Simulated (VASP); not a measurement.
# Si (a cell with a defect) in VASP: notebook, part 2 of 3

VASP 6.6.1.

**4. Single point, LDA**

File INCAR:

```
PREC     = Accurate       # precision mode
ENCUT    = 520            # plane-wave cutoff, eV
EDIFF    = 1E-6           # SCF threshold, eV
ISMEAR   = 0              # smearing method
SIGMA    = 0.05           # smearing width, eV
LREAL    = Auto         
LASPH    = True           # aspherical terms in the spheres
NELM     = 60             # most SCF steps
ALGO     = Normal         # electronic algorithm
ISIF     = 2              # what is computed and relaxed
LWAVE    = False          # write WAVECAR
LCHARG   = True           # write CHGCAR
GGA      = CA             # functional
LELF     = True           # ELF
LVHAR    = True         
NBANDS   = 48             # bands
```

File KPOINTS:

```
regular mesh
0
Gamma
  2 2 2
```

File POSCAR:

```
Si
1.0
    0.0000000000      5.4300000000      5.4300000000
    5.4300000000      0.0000000000      5.4300000000
    5.4300000000      5.4300000000      0.0000000000
Si
17
Direct
   -0.0101162983      0.0301792818     -0.0099306630
    0.1217441068      0.1376794659      0.1219343462
    0.0153988029     -0.0013767035      0.4930884899
    0.1217481584      0.1376752302      0.6188428177
    0.0008053407      0.5099311234      0.0009906077
    0.1141909761      0.6572744015      0.1143648250
    0.0008112339      0.5099274401      0.4884664825
    0.1606215470      0.6247062615      0.6074211786
    0.4928970534     -0.0013593002      0.0155841621
    0.6186592081      0.1376825967      0.1219313996
    0.4929032228     -0.0013687845      0.4930833333
    0.6479578269      0.0559554328      0.6481447514
    0.4882953959      0.5099335175      0.0009863720
    0.6072397790      0.6247311234      0.1608311234
    0.5207049724      0.4376987109      0.5209027624
    0.6072690608      0.6247176796      0.6073974217
    0.7888456722      0.6332366483      0.7890703499
```

Potentials or basis: VASP PAW LDA potentials, release 64 (Si).

On the command line:

```console
$ cat potpaw_LDA.64/Si/POTCAR > POTCAR
$ mpirun -np 1 vasp_std > vasp.out
```

OUTCAR:

```text
PREC = Accurate
   ENCUT = 520
   EDIFF = 1E-6
   ISMEAR = 0
   LREAL = Auto
   LASPH = True
   NELM = 60
   ISIF = 2
   GGA = CA

 ion  position               nearest neighbor table
   1  0.990  0.030  0.990-  10 2.33   2 2.33   4 2.33   6 2.34
   2  0.122  0.138  0.122-   1 2.33   9 2.33   3 2.33   5 2.33
   3  0.015  0.999  0.493-   2 2.33   4 2.33  12 2.34   8 2.35
   4  0.122  0.138  0.619-   1 2.33  11 2.33   3 2.33   7 2.33
   5  0.001  0.510  0.001-   2 2.33   6 2.35  17 2.40  14 2.48   8 2.48
   6  0.114  0.657  0.114-   1 2.34   7 2.35   5 2.35  13 2.35
   7  0.001  0.510  0.488-   4 2.33   6 2.35  17 2.40  16 2.47   8 2.47
   8  0.161  0.625  0.607-  15 2.30   3 2.35  17 2.45   7 2.47   5 2.48
   9  0.493  0.999  0.016-  10 2.33   2 2.33  12 2.34  14 2.35
  10  0.619  0.138  0.122-   1 2.33   9 2.33  11 2.33  13 2.33
  11  0.493  0.999  0.493-  10 2.33   4 2.33  12 2.34  16 2.35
  12  0.648  0.056  0.648-   3 2.34  11 2.34   9 2.34  15 2.39  17 2.65
  13  0.488  0.510  0.001-  10 2.33   6 2.35  17 2.40  14 2.48  16 2.48
  14  0.607  0.625  0.161-  15 2.30   9 2.35  17 2.45   5 2.48  13 2.48
  15  0.521  0.438  0.521-  14 2.30  16 2.30   8 2.30  12 2.39
  16  0.607  0.625  0.607-  15 2.30  11 2.35  17 2.45   7 2.47  13 2.48
  17  0.789  0.633  0.789-  13 2.40   5 2.40   7 2.40  14 2.45  16 2.45   8 2.45  12 2.65

  LATTYP: Found a face centered cubic cell.
 ALAT       =    10.8600000000

  Lattice vectors:

 A1 = (   0.0000000000,   5.4300000000,   5.4300000000)
 A2 = (   5.4300000000,   0.0000000000,   5.4300000000)
 A3 = (   5.4300000000,   5.4300000000,   0.0000000000)

Analysis of symmetry for initial positions (statically):
=====================================================================
 Subroutine PRICEL returns:
 Original cell was already a primitive cell.

 Routine SETGRP: Setting up the symmetry group for a
 face centered cubic supercell.

 Subroutine GETGRP returns: Found  1 space group operations
 (whereof  1 operations were pure point group operations)
 out of a pool of 48 trial point group operations.

The static configuration has the point symmetry C_1 .

Analysis of symmetry for dynamics (positions and initial velocities):
=====================================================================
 Subroutine PRICEL returns:
 Original cell was already a primitive cell.

 Routine SETGRP: Setting up the symmetry group for a
 face centered cubic supercell.

 Subroutine GETGRP returns: Found  1 space group operations
 (whereof  1 operations were pure point group operations)
 out of a pool of 48 trial point group operations.

The dynamic configuration has the point symmetry C_1 .

 Subroutine INISYM returns: Found  1 space group operations
 (whereof  1 operations are pure point group operations),
 and found     1 'primitive' translations

----------------------------------------------------------------------------------------

                                     Primitive cell

  volume of cell :     320.2060

  direct lattice vectors                    reciprocal lattice vectors
     0.000000000  5.430000000  5.430000000    -0.092081031  0.092081031  0.092081031
     5.430000000  0.000000000  5.430000000     0.092081031 -0.092081031  0.092081031
[... 76 lines left out ...]
  0.500000  0.500000  0.500000      1.000000
  0.500000  0.500000  0.000000      1.000000
  0.000000  0.500000  0.500000      1.000000
  0.500000  0.000000  0.500000      1.000000
   k-points           NKPTS =      8   k-points in BZ     NKDIM =      8   number of bands    NBANDS=     48
   number of dos      NEDOS =    301   number of ions     NIONS =     17
   total plane-waves  NPLWV = 216000
   dimension x,y,z NGX =    60 NGY =   60 NGZ =   60
   dimension x,y,z NGXF=   120 NGYF=  120 NGZF=  120
   ions per type =              17
   NGX,Y,Z   is equivalent  to a cutoff of  12.99, 12.99, 12.99 a.u.
   NGXF,Y,Z  is equivalent  to a cutoff of  25.98, 25.98, 25.98 a.u.
 SYSTEM =  unknown system
   PREC   = accura    normal or accurate (medium, high low for compatibility)
   ISTART =      0    job   : 0-new  1-cont  2-samecut
   ICHARG =      2    charge: 1-file 2-atom 10-const
   ISPIN  =      1    spin polarized calculation?
   LNONCOLLINEAR =      F non collinear calculations
   LSORBIT =      F    spin-orbit coupling
   LASPH  =      T    aspherical Exc in radial PAW
   ENCUT  =  520.0 eV  38.22 Ry    6.18 a.u.  14.28 14.28 14.28*2*pi/ulx,y,z
   NELM   =     60;   NELMIN=  2; NELMDL= -5     # of ELM steps
   EDIFF  = 0.1E-05   stopping-criterion for ELM
   LREAL  =      T    real-space projection
   EDIFFG = 0.1E-04   stopping-criterion for IOM
   NSW    =      0    number of steps for IOM
   IBRION =     -1    ionic relax: 0-MD 1-quasi-New 2-CG
   NFREE  =      0    steps in history (QN), initial steepest desc. (CG)
   ISIF   =      2    stress and relaxation
   ISYM   =      2    0-nonsym 1-usesym 2-fastsym
   POTIM  = 0.5000    time-step for ionic-motion
   TEBEG  =    0.0;   TEEND  =   0.0 temperature during run
   PSTRESS=    0.0 pullay stress
   NELECT =      68.0000    total number of electrons
   NUPDOWN=      -1.0000    fix difference up-down
   EMIN   =  10.00;   EMAX   =-10.00  energy-range for DOS
   EFERMI =   0.00;   METHOD = LEGACY
   ISMEAR =     0;   SIGMA  =   0.05  broadening in eV -4-tet -1-fermi 0-gaus
   EFERMI_NEDOS =   21; number of points for ismear=-14 and -15
   IALGO  =     38    algorithm
   IMIX   =      4    mixing-type and parameters
     AMIX     =   0.40;   BMIX     =  1.00
     AMIX_MAG =   1.60;   BMIX_MAG =  1.00
  volume/ion in A,a.u.               =      18.84       127.11
  Fermi-wavevector in a.u.,A,eV,Ry     =   0.976715  1.845724 12.979587  0.953973
  Thomas-Fermi vector in A             =   2.107356
   LORBIT       =      0    0 simple, 1 ext, 2 COOP (PROOUT), +10 PAW based schemes
   GGA     = CA    functional components
   LHFCALC =     F    Hartree Fock is set to
   AEXX    =    0.0000 exact exchange contribution
   IVDW    =     0    specifies the selected vdW correction
   LEPSILON=     F    determine dielectric tensor
   LRPA    =     F    only Hartree local field effects (RPA)
 non-spin polarized calculation
 Gauss-broadening in eV      SIGMA  =   0.05
  energy-cutoff  :      520.00
  volume of cell :      320.21
 maximum number of plane-waves:      8646
 NGX is ok and might be reduce to    60
   NGX = 29   NGY = 29   NGZ = 29

 number of electron      68.0000000 magnetization

 Free energy of the ion-electron system (eV)
  ---------------------------------------------------
  ext. energy  EPLUGINS =         0.00000000
  ---------------------------------------------------
  free energy    TOTEN  =       -97.27155254 eV

  energy without entropy =      -97.25732601  energy(sigma->0) =      -97.26443928

 E-fermi :   6.6587     XC(G=0):  -9.8647

 val. band max:        6.6199590650   @ k =   0.0000   0.0000   0.0000
 cond. band min:       6.6654888620   @ k =   0.0000   0.5000   0.5000
 fundamental gap:      0.0455297969
 Fermi energy:         6.6586726287

 k-point     1 :       0.0000    0.0000    0.0000
  band No.  band energies     occupation
      1      -6.2795      2.00000
      2      -3.9212      2.00000
      3      -3.6476      2.00000
      4      -3.6475      2.00000
      5      -3.4367      2.00000
      6      -2.7496      2.00000
[... 381 lines left out ...]
     45      10.1693      0.00000
     46      10.3065      0.00000
 [bands above 46 left out]

------------------------ aborting loop because EDIFF is reached ----------------------------------------

  FORCE on cell =-STRESS in cart. coord.  units (eV):
  Direction    XX          YY          ZZ          XY          YZ          ZX
  --------------------------------------------------------------------------------------
  -------------------------------------------------------------------------------------
  Total        1.7912937      1.7967364      1.7969802      1.0919226      1.0936763     -1.0919301
  in kB        8.9628863      8.9901194      8.9913393      5.4635251      5.4723000     -5.4635626
  external PRESSURE =       8.9814483 kB  Pullay stress =       0.0000000 kB

 VOLUME and BASIS-vectors are now :
 -----------------------------------------------------------------------------
  energy-cutoff  :      520.00
  volume of cell :      320.21
      direct lattice vectors                 reciprocal lattice vectors
     0.000000000  5.430000000  5.430000000    -0.092081031  0.092081031  0.092081031
     5.430000000  0.000000000  5.430000000     0.092081031 -0.092081031  0.092081031
     5.430000000  5.430000000  0.000000000     0.092081031  0.092081031 -0.092081031

 POSITION                                       TOTAL-FORCE (eV/Angst)
 -----------------------------------------------------------------------------------
      5.53995     10.75115      5.53894        -0.006872      0.007262     -0.007367
      1.40970      1.32317      1.40867         0.001307     -0.001182      0.001590
      8.10000      2.76109      5.50614        -0.000566      0.000568      0.001397
      4.10789      4.02141      1.40867         0.000497     -0.001624      0.001654
      2.77430      0.00975      2.77330        -0.005378     -0.011253     -0.005126
      4.19000      1.24106      4.18906        -0.010086      0.010958     -0.010955
[... 9 lines left out ...]
      6.69039      6.59564      6.68969        -0.000330     -0.007422     -0.000891
      7.72313      8.56808      7.72191         0.031340     -0.032231      0.032352
 -----------------------------------------------------------------------------------
    total drift:                                0.001353     -0.000642      0.002173

  FREE ENERGIE OF THE ION-ELECTRON SYSTEM (eV)
  ---------------------------------------------------
  free  energy   TOTEN  =       -97.2715525413 eV

  energy  without entropy=      -97.2573260139  energy(sigma->0) =      -97.26443928
```

Run time: 2.7 min. Hardware: 1 thread of Intel Xeon 6975P-C (Granite Rapids), shared host; peak memory 0.37 GiB.

Results:

```yaml
Free_energy: -97.2716 eV
Pressure: 0.9 GPa
Largest_force: 0.055 eV/Å
Band_gap_on_the_k_mesh: zero (bands 34 and 35 overlap by 0.05 eV)
```

Forces in eV/Å, atoms in the order of the input:
```
Si  -0.007  0.007 -0.007
Si   0.001 -0.001  0.002
Si  -0.001  0.001  0.001
Si   0.000 -0.002  0.002
Si  -0.005 -0.011 -0.005
Si  -0.010  0.011 -0.011
Si   0.012  0.005 -0.005
Si   0.000  0.001  0.008
Si   0.002  0.000  0.000
Si   0.001 -0.002  0.001
Si  -0.001 -0.001 -0.001
Si  -0.012  0.011 -0.012
Si  -0.005  0.005  0.011
Si   0.008  0.001 -0.001
Si  -0.015  0.014 -0.014
Si   0.000 -0.007 -0.001
Si   0.031 -0.032  0.032
```

Stress tensor (GPa, compression positive):
```
 0.90  0.55 -0.55
 0.55  0.90  0.55
-0.55  0.55  0.90
```

Caveat: the k points lie up to 0.50 Å⁻¹ apart.

**5. Single point, LDA**

File INCAR:

```
SYSTEM = Si
ALGO = Normal ; EDIFF = 1E-7
ENCUT = 520 ; ISIF = 2
ISMEAR = 0 ; LASPH = .True.
LCHARG = .False. ; LREAL = Auto
LWAVE = .False. ; NBANDS = 48
NELM = 60 ; PREC = Accurate
SIGMA = 0.05
```

File KPOINTS:

```
k-points
0
Gamma
  2 2 2
  0 0 0
```

File POSCAR:

```
Si
1.0
    0.0000000000      5.4300000000      5.4300000000
    5.4300000000      0.0000000000      5.4300000000
    5.4300000000      5.4300000000      0.0000000000
Si
17
Direct
   -0.0067801105      0.0200828729     -0.0065806630
    0.1237015654      0.1327890424      0.1239140884
    0.0094596685     -0.0010093923      0.4958449355
    0.1237082873      0.1327830571      0.6197368324
    0.0033278085      0.5046160221      0.0035329650
    0.1177806630      0.6464038674      0.1179780847
    0.0033336096      0.5046107735      0.4886614180
    0.1444226519      0.6202692449      0.6177171271
    0.4956319521     -0.0009879374      0.0096680479
    0.6195376611      0.1327938306      0.1239087477
    0.4956409761     -0.0009993554      0.4958369245
    0.6365911602      0.0899499079      0.6368038674
    0.4884684162      0.5046201657      0.0035279006
    0.6175090239      0.6202891344      0.1446480663
    0.5126461326      0.4617665746      0.5128713628
    0.6175289134      0.6202786372      0.6176998158
    0.7669976059      0.6986841621      0.7672416206
```

Potentials or basis: VASP PAW LDA potentials, release 64 (Si).

On the command line:

```console
$ cat potpaw_LDA.64/Si/POTCAR > POTCAR
$ mpirun -np 1 vasp_std > vasp.out
```

OUTCAR:

```text
SYSTEM = Si
   EDIFF = 1E-7
   ENCUT = 520
   ISIF = 2
   ISMEAR = 0
   LASPH = .True.
   LREAL = Auto
   NELM = 60
   PREC = Accurate

 ion  position               nearest neighbor table
   1  0.993  0.020  0.993-   6 2.34  10 2.34   2 2.34   4 2.34
   2  0.124  0.133  0.124-   5 2.33   9 2.33   3 2.33   1 2.34
   3  0.009  0.999  0.496-   2 2.33   4 2.33  12 2.35   8 2.38  17 2.96
   4  0.124  0.133  0.620-   7 2.33  11 2.33   3 2.33   1 2.34
   5  0.003  0.505  0.004-   6 2.33   2 2.33   8 2.42  14 2.42  17 2.59
   6  0.118  0.646  0.118-   7 2.33   5 2.33  13 2.33   1 2.34
[... 616 lines left out ...]
  Total        2.9334875      2.9349292      2.9361323      0.5502459      0.5490358     -0.5503356
  in kB       14.6779477     14.6851615     14.6911815      2.7532011      2.7471463     -2.7536496
  external PRESSURE =      14.6847636 kB  Pullay stress =       0.0000000 kB

 VOLUME and BASIS-vectors are now :
 -----------------------------------------------------------------------------
  energy-cutoff  :      520.00
  volume of cell :      320.21
      direct lattice vectors                 reciprocal lattice vectors
     0.000000000  5.430000000  5.430000000    -0.092081031  0.092081031  0.092081031
     5.430000000  0.000000000  5.430000000     0.092081031 -0.092081031  0.092081031
     5.430000000  5.430000000  0.000000000     0.092081031  0.092081031 -0.092081031

 POSITION                                       TOTAL-FORCE (eV/Angst)
 -----------------------------------------------------------------------------------
      5.50332     10.78745      5.50223        -0.037168      0.037472     -0.037629
      1.39390      1.34455      1.39274        -0.022587      0.027155     -0.022532
      8.11696      2.74380      5.47588         0.001541     -0.001754     -0.033030
      4.08618      4.03691      1.39275        -0.027494      0.022798     -0.022619
      2.75925      0.03725      2.75814        -0.024029      0.027688     -0.024595
      4.15059      1.28017      4.14952        -0.039598      0.038922     -0.038567
[... 9 lines left out ...]
      6.72222      6.70729      6.72129         0.015962      0.097681      0.015496
      7.95998      8.33092      7.95865         0.174286     -0.174458      0.174698
 -----------------------------------------------------------------------------------
    total drift:                               -0.002687      0.002305     -0.003411

  FREE ENERGIE OF THE ION-ELECTRON SYSTEM (eV)
  ---------------------------------------------------
  free  energy   TOTEN  =       -97.4478873283 eV

  energy  without entropy=      -97.4376406851  energy(sigma->0) =      -97.44276401
```

stdout:

```text
POSCAR found type information on POSCAR Si
 POSCAR found :  1 types and      17 ions
 scaLAPACK will be used
 LDA part: xc-table for (Slater(with rela. corr.)+CA(PZ))
 , standard interpolation
 POSCAR, INCAR and KPOINTS ok, starting setup
 FFT: planning ... GRIDC
 FFT: planning ... GRID_SOFT
 FFT: planning ... GRID
 WAVECAR not read
 entering main loop
```

Wall time 1.8 min (1 thread of Intel Xeon 6975P-C (Granite Rapids), shared host); peak memory 0.37 GiB.

What came out:

- Free energy: -97.4479 eV
- Pressure: 1.5 GPa
- Largest force: 0.302 eV/Å
- Band gap on the k mesh: zero (bands 34 and 35 overlap by 0.13 eV)

Forces on the atoms (eV/Å):
```
Si  -0.037  0.037 -0.038
Si  -0.023  0.027 -0.023
Si   0.002 -0.002 -0.033
Si  -0.027  0.023 -0.023
Si  -0.024  0.028 -0.025
Si  -0.040  0.039 -0.039
Si  -0.028  0.024 -0.024
Si   0.016 -0.016 -0.098
Si  -0.033 -0.001  0.002
Si  -0.022  0.023 -0.027
Si   0.001  0.033  0.002
Si   0.089 -0.088  0.088
Si  -0.024  0.025 -0.028
Si  -0.098 -0.016  0.015
Si   0.058 -0.059  0.059
Si   0.016  0.098  0.015
Si   0.174 -0.174  0.175
```

Stress tensor (GPa, compression positive):
```
 1.47  0.28 -0.28
 0.28  1.47  0.27
-0.28  0.27  1.47
```

Caveat: the k points lie up to 0.50 Å⁻¹ apart.

(Continued in part 3 of 3.)
